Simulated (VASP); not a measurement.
## ZnO (space group Fm-3m): computed properties

These are r2SCAN meta-GGA, VASP's PBE PAW potentials (set 64) (plane waves; VASP) values and carry that method's errors.

For ZnO, the space group is Fm-3m (225) and the cell comes out as a = b = c = 4.2786 Å, α = β = γ = 90.00°. The volume per atom is 9.79 Å³/atom and the band gap (over mesh and band path) is 1.51 eV. The smallest direct gap (over mesh and band path) is 2.91 eV, the band-edge character comes out as indirect, L to Γ and the density comes out as 6.90 g/cm³. The mean ε∞ (independent particles) comes out as 4.63.

ZnO has the cubic space group Fm-3m (No. 225), the rock salt structure, Pearson symbol cF8. Conventional cell: a = b = c = 4.2786 Å, α = β = γ = 90.00°. Zn on 4a has 6 O at 2.139 Å (octahedral). O on 4b sees 6 Zn at 2.139 Å (octahedral). (Neighbours: up to the widest gap in distance over summed covalent radii, below 1.35, at either atom; cation-cation and far metal-metal contacts left out.)
(The calculation used a cell of 2 atoms; values per cell refer to that cell.)

The structure comes from a computed database's ZnO entry (Fm-3m); how it stands against other phases isn't given here. It was relaxed first. Symmetry was kept, so distortions that lower it aren't found.
